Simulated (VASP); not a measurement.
```
In
1.0
   -1.61842     1.61842     2.50457
    1.61842    -1.61842     2.50457
    1.61842     1.61842    -2.50457
In
1
Direct
  0.00000   0.00000   0.00000
```

Computed with r2SCAN meta-GGA, VASP's PBE PAW potentials (set 64) (plane waves; VASP 6.6.1). Numerical set-up: 480 eV cut-off, 14×14×14 Γ-centred mesh, first-order Methfessel-Paxton smearing of 0.10 eV, potentials In_d.

Energy and stress use the plane-wave basis of the starting cell.

Q: The ions, cell shape and volume at an external pressure of 1.0 GPa are relaxed. What does this cell relax into?

A: 
```
In
1.0
   -1.60736     1.60736     2.48694
    1.60736    -1.60736     2.48694
    1.60736     1.60736    -2.48694
In
1
Direct
  0.00000   0.00000   0.00000
```
Space group I4/mmm (139), at a tolerance of 0.03 Å.

Q: How do energy and volume change from the first to the last step?

A: The energy (σ→0) changes by +1.7 meV/atom and the volume by -2.1 %, in 3 ionic steps.

The compound is In in the bct structure. This run relaxes it under an external pressure of 1 GPa. It stopped with a stress of 1.03 GPa along a and 0.95 GPa along c. Indium is very soft against tetragonal shear, so the volume is more reliable than c/a, which isn't fully relaxed. Symmetry was kept, so distortions that lower it aren't found.
